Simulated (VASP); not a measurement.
# B14As11 in VASP: further runs, part 2 of 2

VASP 6.6.1. The steps go on from the part before.

### Step 4. Single point, PBE

INCAR reads:

```
PREC = Accurate
ENCUT = 520
EDIFF = 1E-6
ISMEAR = -1
SIGMA = 0.3447
LREAL = Auto
LASPH = True
NELM = 60
ALGO = Normal
ISIF = 2
LWAVE = False
LCHARG = False
GGA = PE
ISYM = 0
NBANDS = 66
```

KPOINTS reads:

```
Automatic mesh
0
Gamma
  1 1 1
  0.25 0.25 0.25
```

POSCAR reads:

```
B14As11
1.0
    7.1768880000     -0.1572900000      0.0453350000
   -0.1572900000      7.2646500000      0.0165920000
    0.0453350000      0.0165920000      7.6326130000
B As
14 11
Direct
    0.6679129249      0.8548863048      0.1103079501
    0.6626613991      0.0959777681      0.7180037534
    0.8265440452      0.1093610218      0.8658730775
    0.9584161796      0.2183770251      0.2287624030
    0.7923192942      0.0942444861      1.1511388695
    0.2721573100      0.8646648160      0.9357140510
    0.4930715452      0.8453753092      0.8114442766
    0.5552779483      0.6867483809      0.6624905449
    0.3889975606      0.4924384156      0.4801525058
    0.3697787555      0.4685362917      0.9719942733
    0.3830218857      0.7437348546      0.1131329014
    0.7774997007      0.8225970705      0.2979821616
    0.5098632265      0.9426238999      0.0240882559
    0.5186317114      0.5773492125      0.8760020262
    0.8790683839      0.7512655690      0.5783660768
    0.1062341170      0.6242900940      1.0016594127
    0.8223969694      0.5125315334      0.0812207707
    0.1817344436      0.8838691112      0.5698693112
    0.6976346935      0.1585752099      0.4840020909
    0.0988830648      0.0531106130      0.9923036744
    0.5078902450      0.2307941641      0.1311615641
    0.1978348891      0.3304771273      0.7030970755
    0.3967136789      0.7411484750      0.3555222635
    0.7922864909      0.4179161830      0.7055173145
    0.2584539369      0.1715449903      0.3921110262
```

Potentials or basis: VASP PAW PBE potentials, release 64 (B, As).

Run with:

```console
> cat potpaw_PBE.64/B/POTCAR potpaw_PBE.64/As/POTCAR > POTCAR
> mpirun -np 1 vasp_std > vasp.out
```

OUTCAR:

```text
PREC = Accurate
   ENCUT = 520
   EDIFF = 1E-6
   ISMEAR = -1
   LREAL = Auto
   LASPH = True
   NELM = 60
   ISIF = 2
   GGA = PE
   ISYM = 0

 ion  position               nearest neighbor table
   1  0.668  0.855  0.110-  13 1.48  12 1.66   5 1.95  11 2.17
   2  0.663  0.096  0.718-   3 1.64  19 1.85  24 2.48
   3  0.827  0.109  0.866-   2 1.64  20 2.24
   4  0.958  0.218  0.229-   5 1.59  20 2.41  25 2.54
   5  0.792  0.094  0.151-   4 1.59   1 1.95  21 2.32  20 2.53
   6  0.272  0.865  0.936-  11 1.82   7 1.85  13 1.91  20 1.94  16 2.13
   7  0.493  0.845  0.811-   8 1.69  13 1.78   6 1.85  14 2.02
   8  0.555  0.687  0.662-   7 1.69  14 1.82  15 2.43
   9  0.389  0.492  0.480-  23 2.04  22 2.44
  10  0.370  0.469  0.972-  14 1.49  16 2.26  21 2.37
  11  0.383  0.744  0.113-  13 1.80   6 1.82  23 1.85   1 2.17  16 2.31
  12  0.777  0.823  0.298-   1 1.66  15 2.33
  13  0.510  0.943  0.024-   1 1.48   7 1.78  11 1.80   6 1.91  21 2.25
  14  0.519  0.577  0.876-  10 1.49   8 1.82   7 2.02
  15  0.879  0.751  0.578-  12 2.33  18 2.34   8 2.43  24 2.65
  16  0.106  0.624  0.002-   6 2.13  17 2.24  10 2.26  11 2.31
  17  0.822  0.513  0.081-  16 2.24
  18  0.182  0.884  0.570-  15 2.34  23 2.50  25 2.52
  19  0.698  0.159  0.484-   2 1.85  24 2.61
  20  0.099  0.053  0.992-   6 1.94   3 2.24   4 2.41   5 2.53
  21  0.508  0.231  0.131-  13 2.25   5 2.32  10 2.37  25 2.68
  22  0.198  0.330  0.703-   9 2.44  25 2.68
  23  0.397  0.741  0.356-  11 1.85   9 2.04  18 2.50
  24  0.792  0.418  0.706-   2 2.48  19 2.61  15 2.65
  25  0.258  0.172  0.392-  18 2.52   4 2.54  21 2.68  22 2.68

IMPORTANT INFORMATION: All symmetrisations will be switched off!
NOSYMM: (Re-)initialisation of all symmetry stuff for point group C_1.

----------------------------------------------------------------------------------------

                                     Primitive cell

  volume of cell :     397.7400

  direct lattice vectors                    reciprocal lattice vectors
     7.176888000 -0.157290000  0.045335000     0.139407623  0.003020279 -0.000834597
    -0.157290000  7.264650000  0.016592000     0.003020279  0.137718999 -0.000317317
     0.045335000  0.016592000  7.632613000    -0.000834597 -0.000317317  0.131022377
[... 134 lines left out ...]
   IVDW    =     0    specifies the selected vdW correction
   LEPSILON=     F    determine dielectric tensor
   LRPA    =     F    only Hartree local field effects (RPA)
 non-spin polarized calculation
  energy-cutoff  :      520.00
  volume of cell :      397.74
 maximum number of plane-waves:     10709
 NGX is ok and might be reduce to    54
   NGX = 27   NGY = 27   NGZ = 29

 number of electron      97.0000000 magnetization

 Free energy of the ion-electron system (eV)
  ---------------------------------------------------
  ext. energy  EPLUGINS =         0.00000000
  ---------------------------------------------------
  free energy    TOTEN  =      -120.68498270 eV

  energy without entropy =     -116.91404304  energy(sigma->0) =     -118.79951287

 E-fermi :   4.1410     XC(G=0):  -9.8132

 val. band max:        4.0007379515   @ k =   0.2500   0.2500   0.2500
 cond. band min:       4.1484097490   @ k =   0.2500   0.2500   0.2500
 fundamental gap:      0.1476717976
 Fermi energy:         4.1410365022

 k-point     1 :       0.2500    0.2500    0.2500
  band No.  band energies     occupation
      1     -10.0958      2.00000
      2      -9.4444      2.00000
      3      -8.9779      2.00000
      4      -8.6122      2.00000
      5      -8.4286      2.00000
      6      -7.8577      2.00000
[... 52 lines left out ...]
     59       6.0528      0.00777
     60       6.1498      0.00587
 [bands above 60 left out]

------------------------ aborting loop because EDIFF is reached ----------------------------------------

  FORCE on cell =-STRESS in cart. coord.  units (eV):
  Direction    XX          YY          ZZ          XY          YZ          ZX
  --------------------------------------------------------------------------------------
  -------------------------------------------------------------------------------------
  Total       -3.0366215     -9.5282314      1.0591039      3.1844738     -4.7175126     -7.2331858
  in kB      -12.2321270    -38.3816481      4.2662854     12.8277063    -19.0030974    -29.1367388
  external PRESSURE =     -15.4491632 kB  Pullay stress =       0.0000000 kB

 VOLUME and BASIS-vectors are now :
 -----------------------------------------------------------------------------
  energy-cutoff  :      520.00
  volume of cell :      397.74
      direct lattice vectors                 reciprocal lattice vectors
     7.176888000 -0.157290000  0.045335000     0.139407623  0.003020279 -0.000834597
    -0.157290000  7.264650000  0.016592000     0.003020279  0.137718999 -0.000317317
     0.045335000  0.016592000  7.632613000    -0.000834597 -0.000317317  0.131022377

 POSITION                                       TOTAL-FORCE (eV/Angst)
 -----------------------------------------------------------------------------------
      4.66407      6.10722      0.88640         3.917931     -1.442426      2.902978
      4.77330      0.60493      5.51188         0.359760     -1.715627      2.940256
      5.95407      0.67883      6.64816         0.876170     -0.367915      1.633496
      6.85447      1.43948      1.79313         1.932490      0.429299      0.352089
      5.67842      0.56254      1.19107        -1.018058     -2.235134     -1.529238
      1.85966      6.25420      7.16863         2.154520     -1.140270      0.349473
[... 17 lines left out ...]
      5.65240      2.92310      5.42779        -0.111952     -0.626548      0.400831
      1.84569      1.21207      3.00739        -0.704249      1.645703     -0.638963
 -----------------------------------------------------------------------------------
    total drift:                               -0.005102     -0.014164      0.012048

  FREE ENERGIE OF THE ION-ELECTRON SYSTEM (eV)
  ---------------------------------------------------
  free  energy   TOTEN  =      -120.6849826983 eV

  energy  without entropy=     -116.9140430412  energy(sigma->0) =     -118.79951287
```

It took 1.9 min on 1 thread of Intel Xeon 8259CL, shared host; peak memory 0.39 GiB.

Results:

```
Free energy            : -120.6850 eV
Pressure               : -1.5 GPa
Largest force          : 5.664 eV/Å
Band gap on the k mesh : zero (an odd number of electrons rules out a gap without spin polarisation)
```

Forces on the atoms (eV/Å):
```
B    3.918 -1.442  2.903
B    0.360 -1.716  2.940
B    0.876 -0.368  1.633
B    1.932  0.429  0.352
B   -1.018 -2.235 -1.529
B    2.155 -1.140  0.349
B   -0.076  0.398 -0.647
B   -0.027 -1.029  1.029
B   -0.181  0.153  1.957
B   -2.736 -2.152  2.365
B   -0.502 -0.358 -2.966
B   -0.437 -0.020  0.235
B   -4.518  2.007 -2.766
B    3.040  3.006 -2.981
As  -2.832 -0.122 -1.718
As   3.850  0.153 -1.244
As  -2.108 -0.528  1.151
As   1.325  0.441  0.247
As  -0.036  0.830 -2.279
As  -2.536  2.775 -0.595
As  -0.977 -0.001 -0.880
As   0.744  1.015 -0.341
As   0.599 -1.113  3.020
As  -0.112 -0.627  0.401
As  -0.704  1.646 -0.639
```

Stress tensor (GPa, compression positive):
```
-1.22  1.28 -2.91
 1.28 -3.84 -1.90
-2.91 -1.90  0.43
```

Caveat: the k points lie up to 0.88 Å⁻¹ apart, too coarse for converged energies and pressures of a metal; the atoms stand as in a frame of molecular dynamics; so wide a smearing shifts energies and pressures.

### Step 5. The runs side by side

| cell | cutoff (eV) | smearing | mended | gap on the mesh (eV) | pressure (GPa) | largest force (eV/Å) |
| --- | --- | --- | --- | --- | --- | --- |
| as given, atomic positions A | 420 | fermi-dirac 0.2482 eV | yes | none | 4.0 | 4.33 |
| as given, atomic positions B | 520 | fermi-dirac 0.3447 eV | - | none | 3.5 | 4.68 |
| as given, atomic positions C | 520 | fermi-dirac 0.3447 eV | - | none | -1.5 | 5.66 |

Alike in all rows: task single point; level PBE; potentials or basis VASP PAW PBE potentials, release 64 (B, As); no spin polarisation; k mesh 1 × 1 × 1, shifted.

Caveats: some runs use coarse meshes; the atoms stand as in a frame of molecular dynamics; so wide a smearing shifts energies and pressures (at least some runs).

Total energies depend on the potentials used, so only differences within one code and one set of settings carry meaning.
